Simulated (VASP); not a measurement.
VASP 6.6.1, PBE single-point calculation, SnI2 (strained fluorite)

INCAR

```
GGA = PE
NELM = 120
NBANDS = 21
EDIFF = 1E-7
ISIF = 2
PREC = Accurate
ENCUT = 520
LCHARG = .FALSE.
LASPH = .TRUE.
LWAVE = .FALSE.
ISMEAR = -1
SIGMA = 0.02
NSW = 0
LREAL = .FALSE.
IBRION = -1
```

KPOINTS

```
KPOINTS created by Atomic Simulation Environment
0
Gamma
6 6 6
0 0 0
```

KPOINTS_OPT

```
special points
8
Reciprocal
0.0000000000 0.0000000000 0.0000000000 1
0.5000000000 0.0000000000 0.5000000000 1
0.6250000000 0.2500000000 0.6250000000 1
0.3750000000 0.3750000000 0.7500000000 1
0.5000000000 0.5000000000 0.5000000000 1
0.5000000000 0.2500000000 0.7500000000 1
0.0000000000 0.5000000000 0.5000000000 1
0.0000000000 0.2291670000 0.2291670000 1
```

POSCAR

```
Sn I
 1.0000000000000000
     0.0000000000000000    3.8556863624000002    3.9372866093000001
     3.8556863624000002    0.0000000000000000    3.9372866093000001
     3.8556863624000002    3.8556863624000002    0.0000000000000000
 Sn  I
   1   2
Cartesian
  0.0000000000000000  0.0000000000000000  0.0000000000000000
  1.9278431812000001  1.9278431812000001  1.9686433046499998
  5.7835295436000012  5.7835295436000012  5.9059299139500006
```

VASP ran with the recommended PBE PAW datasets (28 valence electrons in the cell).

Command

```
mpirun -np 1 vasp_std
```

OSZICAR

```
N       E                     dE             d eps       ncg     rms          rms(c)
DAV:   1     0.212164602700E+03    0.21216E+03   -0.12057E+04  1270   0.133E+03
DAV:   2     0.170382699591E+02   -0.19513E+03   -0.18634E+03  1400   0.340E+02
DAV:   3    -0.721172813990E+01   -0.24250E+02   -0.23356E+02  1523   0.108E+02
DAV:   4    -0.823441878927E+01   -0.10227E+01   -0.10213E+01  1478   0.237E+01
DAV:   5    -0.827332311610E+01   -0.38904E-01   -0.38903E-01  1773   0.483E+00    0.401E+00
DAV:   6    -0.802752313512E+01    0.24580E+00   -0.50612E-01  1470   0.393E+00    0.253E+00
DAV:   7    -0.801367278872E+01    0.13850E-01   -0.22281E-01  1455   0.190E+00    0.112E+00
DAV:   8    -0.801630174753E+01   -0.26290E-02   -0.32418E-02  1445   0.132E+00    0.274E-01
DAV:   9    -0.801609622984E+01    0.20552E-03   -0.64981E-03  1520   0.543E-01    0.991E-02
DAV:  10    -0.801610062861E+01   -0.43988E-05   -0.75250E-04  1455   0.174E-01    0.451E-02
DAV:  11    -0.801613938601E+01   -0.38757E-04   -0.16285E-04  1451   0.730E-02    0.240E-02
DAV:  12    -0.801614350267E+01   -0.41167E-05   -0.14055E-05  1475   0.262E-02    0.182E-02
DAV:  13    -0.801614350057E+01    0.21009E-08   -0.98196E-07  1495   0.705E-03
   1 F= -.80161435E+01 E0= -.80161435E+01  d E =-.257900E-10
       N       E                     dE             ncg
DAV:   1     0.159048312322E+04   -0.45154E+04      336
DAV:   2     0.240790389403E+02   -0.15664E+04      378
DAV:   3    -0.167945099987E+03   -0.19202E+03      397
DAV:   4    -0.175903363350E+03   -0.79583E+01      401
DAV:   5    -0.176218428190E+03   -0.31506E+00      452
DAV:   6    -0.176225892439E+03   -0.74642E-02      425
DAV:   7    -0.176226170275E+03   -0.27784E-03      502
DAV:   8    -0.176226172905E+03   -0.26306E-05      444
DAV:   9    -0.176226173019E+03   -0.11403E-06      286
DAV:  10    -0.176226173034E+03   -0.15251E-07      281
```

From OUTCAR

```
k-points           NKPTS =     30   k-points in BZ     NKDIM =     30   number of bands    NBANDS=     21

   NELECT =      28.0000    total number of electrons

   dimension x,y,z NGX =    42 NGY =   42 NGZ =   42
   dimension x,y,z NGXF=    84 NGYF=   84 NGZF=   84

  energy-cutoff  :      520.00
  volume of cell :      117.07
      direct lattice vectors                 reciprocal lattice vectors
     0.000000000  3.855686362  3.937286609    -0.129678598  0.129678598  0.126991009
     3.855686362  0.000000000  3.937286609     0.129678598 -0.129678598  0.126991009
     3.855686362  3.855686362  0.000000000     0.129678598  0.129678598 -0.126991009

 k-points in reciprocal lattice and weights: KPOINTS created by Atomic Simulation Env
   0.00000000  0.00000000  0.00000000       0.005
   0.16666667  0.00000000  0.00000000       0.037
   0.33333333  0.00000000  0.00000000       0.037
   0.50000000  0.00000000  0.00000000       0.019
   0.16666667  0.16666667  0.00000000       0.009
   0.33333333  0.16666667  0.00000000       0.037
   0.50000000  0.16666667  0.00000000       0.037
  -0.33333333  0.16666667  0.00000000       0.037
   ...

 E-fermi :   4.0046

 k-point     1 :       0.0000    0.0000    0.0000
  band No.  band energies     occupation
      1     -17.7600      2.00000
      2     -17.7583      2.00000
      3     -17.7582      2.00000
      4     -17.7569      2.00000
      5     -17.7569      2.00000
      6      -8.9878      2.00000
      7      -7.6025      2.00000
      8      -1.5254      2.00000
      9       1.0703      2.00000
     10       1.0703      2.00000
     11       1.1798      2.00000
     12       2.0458      2.00000
     13       2.2634      2.00000
     14       2.2634      2.00000
     15       5.2880      0.00000
     16       5.2880      0.00000
     17       5.3164      0.00000
     18       9.0298      0.00000
     19       9.1820      0.00000
     20       9.5381      0.00000
     21      13.5810      0.00000

 k-point     2 :       0.1667    0.0000    0.0000
  band No.  band energies     occupation
      1     -17.7600      2.00000
      2     -17.7584      2.00000
      3     -17.7582      2.00000
      4     -17.7570      2.00000
      5     -17.7567      2.00000
      6      -8.8895      2.00000
      7      -7.6820      2.00000
      8      -1.8687      2.00000
      9       0.9484      2.00000
     10       1.0479      2.00000
     11       1.1009      2.00000
     12       2.0221      2.00000
     13       2.1472      2.00000
     14       2.8027      2.00000
     15       5.4575      0.00000
     16       5.5039      0.00000
     17       5.5470      0.00000
     18       9.4715      0.00000
     19       9.6344      0.00000
     20      10.1571      0.00000
     21      12.3779      0.00000

 k-point     3 :       0.3333    0.0000    0.0000
  band No.  band energies     occupation
      1     -17.7600      2.00000
      2     -17.7586      2.00000
      3     -17.7582      2.00000
      4     -17.7570      2.00000
      5     -17.7564      2.00000
      6      -8.6203      2.00000
      7      -7.9131      2.00000
      8      -2.4528      2.00000
      9       1.0124      2.00000
     10       1.0348      2.00000
     11       1.0383      2.00000
     12       1.8319      2.00000
     13       1.8871      2.00000
     14       3.2402      2.00000
     15       6.0691      0.00000
     16       6.1473      0.00000
     17       6.4194      0.00000
     18      10.1633      0.00000
     19      10.4059      0.00000
     20      10.5018      0.00000
     21      12.2148      0.00000

 k-point     4 :       0.5000    0.0000    0.0000
  band No.  band energies     occupation
      1     -17.7601      2.00000
      2     -17.7587      2.00000
      3     -17.7583      2.00000
      4     -17.7568      2.00000
      5     -17.7562      2.00000
      6      -8.2751      2.00000
      7      -8.2391      2.00000
      8      -2.7056      2.00000
      9       0.9878      2.00000
     10       1.0500      2.00000
     11       1.1273      2.00000
     12       1.7228      2.00000
     13       1.7397      2.00000
     14       3.3144      2.00000
     15       6.4515      0.00000
     16       6.5520      0.00000
     17       7.1709      0.00000
     18       9.8752      0.00000
     19      10.4495      0.00000
     20      10.4735      0.00000
     21      12.4999      0.00000

 k-point     5 :       0.1667    0.1667    0.0000
  band No.  band energies     occupation
      1     -17.7600      2.00000
      2     -17.7588      2.00000
      3     -17.7583      2.00000
      4     -17.7566      2.00000
      5     -17.7566      2.00000
      6      -8.8689      2.00000
      7      -7.6862      2.00000
      8      -2.0104      2.00000
      9       0.6886      2.00000
     10       0.6886      2.00000
     11       1.6428      2.00000
     12       2.1420      2.00000
     13       2.5791      2.00000
     14       2.5791      2.00000
     15       5.0655      0.00000
     16       5.7911      0.00000
     17       5.7911      0.00000
     18       9.3939      0.00000
     19       9.7325      0.00000
     20      10.3590      0.00000
     21      12.7436      0.00000

 k-point     6 :       0.3333    0.1667    0.0000
  band No.  band energies     occupation
      1     -17.7599      2.00000
      2     -17.7591      2.00000
      3     -17.7583      2.00000
      4     -17.7565      2.00000
      5     -17.7563      2.00000
      6      -8.6771      2.00000
      7      -7.8304      2.00000
      8      -2.5299      2.00000
      9       0.5175      2.00000
     10       0.5569      2.00000
     11       1.7504      2.00000
     12       2.1036      2.00000
     13       2.5910      2.00000
     14       3.0049      2.00000
     15       5.5009      0.00000
     16       6.3300      0.00000
     17       6.3530      0.00000
     18      10.0015      0.00000
     19      10.0533      0.00000
     20      10.7571      0.00000
     21      11.8208      0.00000

 k-point     7 :       0.5000    0.1667    0.0000
  band No.  band energies     occupation
      1     -17.7600      2.00000
      2     -17.7589      2.00000
      3     -17.7582      2.00000
      4     -17.7568      2.00000
      5     -17.7561      2.00000
      6      -8.3744      2.00000
      7      -8.1007      2.00000
      8      -2.8833      2.00000
      9       0.5470      2.00000
     10       0.6035      2.00000
     11       1.4574      2.00000
     12       2.2943      2.00000
     13       2.4272      2.00000
     14       3.0628      2.00000
     15       6.4321      0.00000
     16       6.6067      0.00000
     17       6.9210      0.00000
     18       9.4798      0.00000
     19      10.6470      0.00000
     20      11.4310      0.00000
     21      11.9101      0.00000

 k-point     8 :      -0.3333    0.1667    0.0000
  band No.  band energies     occupation
      1     -17.7600      2.00000
      2     -17.7586      2.00000
      3     -17.7580      2.00000
      4     -17.7572      2.00000
      5     -17.7563      2.00000
      6      -8.4367      2.00000
      7      -8.0559      2.00000
      8      -2.7788      2.00000
      9       0.5723      2.00000
     10       0.9553      2.00000
     11       1.1971      2.00000
     12       1.9015      2.00000
     13       2.5935      2.00000
     14       3.0816      2.00000
     15       6.1708      0.00000
     16       6.4831      0.00000
     17       6.9025      0.00000
     18       9.3989      0.00000
     19      10.9524      0.00000
     20      11.0897      0.00000
     21      12.0733      0.00000

 k-point     9 :      -0.1667    0.1667    0.0000
  band No.  band energies     occupation
      1     -17.7600      2.00000
      2     -17.7584      2.00000
      3     -17.7578      2.00000
      4     -17.7574      2.00000
      5     -17.7566      2.00000
      6      -8.7305      2.00000
      7      -7.8111      2.00000
      8      -2.2884      2.00000
      9       0.7281      2.00000
     10       0.9585      2.00000
     11       1.4794      2.00000
     12       1.5195      2.00000
     13       2.6179      2.00000
     14       2.8855      2.00000
     15       5.6397      0.00000
     16       5.7179      0.00000
     17       6.3108      0.00000
     18       9.7616      0.00000
     19      10.3693      0.00000
     20      10.5275      0.00000
     21      12.1866      0.00000

 ...

  Total        0.9775236      0.9775236      0.2576674      0.0000000     -0.0000000      0.0000000
  in kB       13.3784997     13.3784997      3.5264648      0.0000000     -0.0000000      0.0000000
  external PRESSURE =      10.0944881 kB  Pullay stress =       0.0000000 kB

 POSITION                                       TOTAL-FORCE (eV/Angst)
 -----------------------------------------------------------------------------------
      0.00000      0.00000      0.00000        -0.000000      0.000000     -0.000000
      1.92784      1.92784      1.96864        -0.000000     -0.000000     -0.000000
      5.78353      5.78353      5.90593         0.000000      0.000000      0.000000
 -----------------------------------------------------------------------------------
    total drift:                               -0.000000      0.000000      0.000000

  FREE ENERGIE OF THE ION-ELECTRON SYSTEM (eV)
  ---------------------------------------------------
  free  energy   TOTEN  =        -8.0161435006 eV

  energy  without entropy=       -8.0161435005  energy(sigma->0) =       -8.01614350
```

```json
{"gap between bands v and c": "1.35 eV", "least direct gap": "1.68 eV", "pressure": "1.0 GPa"}
```

Band v is the last that the valence electrons fill when counted band by band, and c is the next.

The run took about 73 s on one core of a shared host (Intel Xeon Platinum 8488C) and held 0.33 GiB at most.
